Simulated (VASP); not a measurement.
# GeBr4 (I4/m) in VASP: single point with PBE

Aim: the single point of GeBr4 with PBE.

Program: VASP 6.6.1. These are calculated values, not measurements. Logs are shortened: lines on timing, memory, paths and dates and some standing lists are left out, and cuts for length are marked.

### Step 1. The cell of the first run

Symmetry: I4/m, No. 87, tetragonal system. The conventional cell has a = 8.459 Å, b = 8.459 Å, c = 3.786 Å, α = 90.00°, β = 90.00°, γ = 90.00°. Ge (site symmetry 4/m) has 8 Br at 2.96 Å and 2 Ge at 3.79 Å within 3.9 Å. Within 3.9 Å of Br (site symmetry m) lie 2 Ge at 2.96 Å and 10 Br at 3.22 to 3.79 Å.

The cell was built from a structure type or drawn by symmetry, and may not be a known phase.

### Step 2. Single point, PBE

INCAR

```
SYSTEM = GeBr4
ALGO = Normal
EDIFF = 1E-6
ENCUT = 500
GGA = PE
GGA_COMPAT = .False.
ISIF = 2
ISMEAR = 0
LASPH = .True.
LCHARG = .False.
LREAL = .False.
LWAVE = .False.
NBANDS = 29
NELM = 120
PREC = Accurate
SIGMA = 0.15
```

KPOINTS

```
k-points
0
Gamma
  3 3 3
  0 0 0
```

POSCAR

```
GeBr4
1.0
   -4.2295287372      4.2295287372      1.8931390589
    4.2295287372     -4.2295287372      1.8931390589
    4.2295287372      4.2295287372     -1.8931390589
Ge Br
1 4
Direct
    0.0000000000      0.0000000000      0.0000000000
    0.4322192112      0.2393213590      0.6715405702
    0.2393213590      0.5677807888      0.8071021478
    0.5677807888      0.7606786410      0.3284594298
    0.7606786410      0.4322192112      0.1928978522
```

Potentials or basis: VASP PAW PBE potentials, release 64 (Ge_d, Br).

On the command line:

```console
$ cat potpaw_PBE.64/Ge_d/POTCAR potpaw_PBE.64/Br/POTCAR > POTCAR
$ mpirun -np 1 vasp_std > vasp.out
```

OUTCAR:

```text
SYSTEM = GeBr4
   EDIFF = 1E-6
   ENCUT = 500
   GGA = PE
   ISIF = 2
   ISMEAR = 0
   LASPH = .True.
   LREAL = .False.
   NELM = 120
   PREC = Accurate

 ion  position               nearest neighbor table
   1  0.000  0.000  0.000-
   2  0.432  0.239  0.672-
   3  0.239  0.568  0.807-
   4  0.568  0.761  0.328-
   5  0.761  0.432  0.193-

  LATTYP: Found a body centered tetragonal cell.
 ALAT       =     8.4590574744
 C/A-ratio  =     0.4476004720

  Lattice vectors:

 A1 = (  -4.2295287372,   4.2295287372,   1.8931390589)
 A2 = (   4.2295287372,  -4.2295287372,   1.8931390589)
 A3 = (   4.2295287372,   4.2295287372,  -1.8931390589)

Analysis of symmetry for initial positions (statically):
=====================================================================
 Subroutine PRICEL returns:
 Original cell was already a primitive cell.

 Routine SETGRP: Setting up the symmetry group for a
 body centered tetragonal supercell.

 Subroutine GETGRP returns: Found  8 space group operations
 (whereof  8 operations were pure point group operations)
 out of a pool of 16 trial point group operations.

The static configuration has the point symmetry C_4h.

Analysis of symmetry for dynamics (positions and initial velocities):
=====================================================================
 Subroutine PRICEL returns:
 Original cell was already a primitive cell.

 Routine SETGRP: Setting up the symmetry group for a
 body centered tetragonal supercell.

 Subroutine GETGRP returns: Found  8 space group operations
 (whereof  8 operations were pure point group operations)
 out of a pool of 16 trial point group operations.

The dynamic configuration has the point symmetry C_4h.

 Subroutine INISYM returns: Found  8 space group operations
 (whereof  8 operations are pure point group operations),
 and found     1 'primitive' translations

----------------------------------------------------------------------------------------

                                     Primitive cell

  volume of cell :     135.4648

  direct lattice vectors                    reciprocal lattice vectors
    -4.229528737  4.229528737  1.893139059     0.000000000  0.118216480  0.264111607
[... 71 lines left out ...]
   ENCUT  =  500.0 eV  36.75 Ry    6.06 a.u.  11.44 11.44 11.44*2*pi/ulx,y,z
   NELM   =    120;   NELMIN=  2; NELMDL= -5     # of ELM steps
   EDIFF  = 0.1E-05   stopping-criterion for ELM
   LREAL  =      F    real-space projection
   EDIFFG = 0.1E-04   stopping-criterion for IOM
   NSW    =      0    number of steps for IOM
   IBRION =     -1    ionic relax: 0-MD 1-quasi-New 2-CG
   NFREE  =      0    steps in history (QN), initial steepest desc. (CG)
   ISIF   =      2    stress and relaxation
   ISYM   =      2    0-nonsym 1-usesym 2-fastsym
   POTIM  = 0.5000    time-step for ionic-motion
   TEBEG  =    0.0;   TEEND  =   0.0 temperature during run
   PSTRESS=    0.0 pullay stress
   NELECT =      42.0000    total number of electrons
   NUPDOWN=      -1.0000    fix difference up-down
   EMIN   =  10.00;   EMAX   =-10.00  energy-range for DOS
   EFERMI =   0.00;   METHOD = LEGACY
   ISMEAR =     0;   SIGMA  =   0.15  broadening in eV -4-tet -1-fermi 0-gaus
   EFERMI_NEDOS =   21; number of points for ismear=-14 and -15
   IALGO  =     38    algorithm
   IMIX   =      4    mixing-type and parameters
     AMIX     =   0.40;   BMIX     =  1.00
     AMIX_MAG =   1.60;   BMIX_MAG =  1.00
  volume/ion in A,a.u.               =      27.09       182.83
  Fermi-wavevector in a.u.,A,eV,Ry     =   1.108024  2.093861 16.704102  1.227717
  Thomas-Fermi vector in A             =   2.244546
   LORBIT       =      0    0 simple, 1 ext, 2 COOP (PROOUT), +10 PAW based schemes
   GGA     = PE    functional components
   LHFCALC =     F    Hartree Fock is set to
   AEXX    =    0.0000 exact exchange contribution
   IVDW    =     0    specifies the selected vdW correction
   LEPSILON=     F    determine dielectric tensor
   LRPA    =     F    only Hartree local field effects (RPA)
 non-spin polarized calculation
 Gauss-broadening in eV      SIGMA  =   0.15
  energy-cutoff  :      500.00
  volume of cell :      135.46
 maximum number of plane-waves:      3468
 NGX is ok and might be reduce to    48
   NGX = 23   NGY = 23   NGZ = 23

 number of electron      41.9999997 magnetization

 Free energy of the ion-electron system (eV)
  ---------------------------------------------------
  ext. energy  EPLUGINS =         0.00000000
  ---------------------------------------------------
  free energy    TOTEN  =       -10.77660529 eV

  energy without entropy =      -10.68656798  energy(sigma->0) =      -10.73158664

 E-fermi :   1.4978     XC(G=0):  -9.1092

 val. band max:        1.3791899910   @ k =  -0.3333   0.3333   0.0000
 cond. band min:       1.4983291367   @ k =   0.0000   0.0000   0.0000
 fundamental gap:      0.1191391457
 Fermi energy:         1.4978030568

 k-point     1 :       0.0000    0.0000    0.0000
  band No.  band energies     occupation
      1     -22.9742      2.00000
      2     -22.9724      2.00000
      3     -22.9723      2.00000
      4     -22.9682      2.00000
      5     -22.9682      2.00000
      6     -13.2942      2.00000
[... 181 lines left out ...]
     28      10.9439      0.00000
     29      11.4290      0.00000

------------------------ aborting loop because EDIFF is reached ----------------------------------------

  FORCE on cell =-STRESS in cart. coord.  units (eV):
  Direction    XX          YY          ZZ          XY          YZ          ZX
  --------------------------------------------------------------------------------------
  -------------------------------------------------------------------------------------
  Total        0.4849854      0.4849854      0.5084113     -0.0000000     -0.0000000      0.0000000
  in kB        5.7360481      5.7360481      6.0131123     -0.0000006     -0.0000000      0.0000000
  external PRESSURE =       5.8284028 kB  Pullay stress =       0.0000000 kB

 VOLUME and BASIS-vectors are now :
 -----------------------------------------------------------------------------
  energy-cutoff  :      500.00
  volume of cell :      135.46
      direct lattice vectors                 reciprocal lattice vectors
    -4.229528737  4.229528737  1.893139059     0.000000000  0.118216480  0.264111607
     4.229528737 -4.229528737  1.893139059     0.118216480  0.000000000  0.264111607
     4.229528737  4.229528737 -1.893139059     0.118216480  0.118216480  0.000000000

 POSITION                                       TOTAL-FORCE (eV/Angst)
 -----------------------------------------------------------------------------------
      0.00000      0.00000      0.00000         0.000000      0.000000      0.000000
      2.02443      3.65617      0.00000         0.032015     -0.017085      0.000000
      4.80289      2.02443      0.00000         0.017085      0.032015     -0.000000
      2.20510      0.57336      1.89314        -0.032015      0.017085     -0.000000
     -0.57336      2.20510      1.89314        -0.017085     -0.032015     -0.000000
 -----------------------------------------------------------------------------------
    total drift:                                0.000000      0.000000      0.000000

  FREE ENERGIE OF THE ION-ELECTRON SYSTEM (eV)
  ---------------------------------------------------
  free  energy   TOTEN  =       -10.7766052940 eV

  energy  without entropy=      -10.6865679783  energy(sigma->0) =      -10.73158664
```

It took 48 s on 1 thread of Intel Xeon 8259CL, shared host; peak memory 0.31 GiB.

Results:

```yaml
Free_energy: -10.7766 eV
Pressure: 0.6 GPa
Largest_force: 0.036 eV/Å
Band_gap_on_the_k_mesh: zero (bands 21 and 22 overlap by 0.31 eV)
```

Forces on the atoms (eV/Å):
```
Ge   0.000  0.000  0.000
Br   0.032 -0.017  0.000
Br   0.017  0.032  0.000
Br  -0.032  0.017  0.000
Br  -0.017 -0.032  0.000
```

Levels at points of the mesh, in eV from the Fermi level:
```
           k point  band 19  band 20  band 21  band 22  band 23  band 24
(0.00, 0.00, 0.00)    -0.42     0.00     0.09     0.09     3.45     3.45
```

Caveat: the k points lie up to 0.61 Å⁻¹ apart.
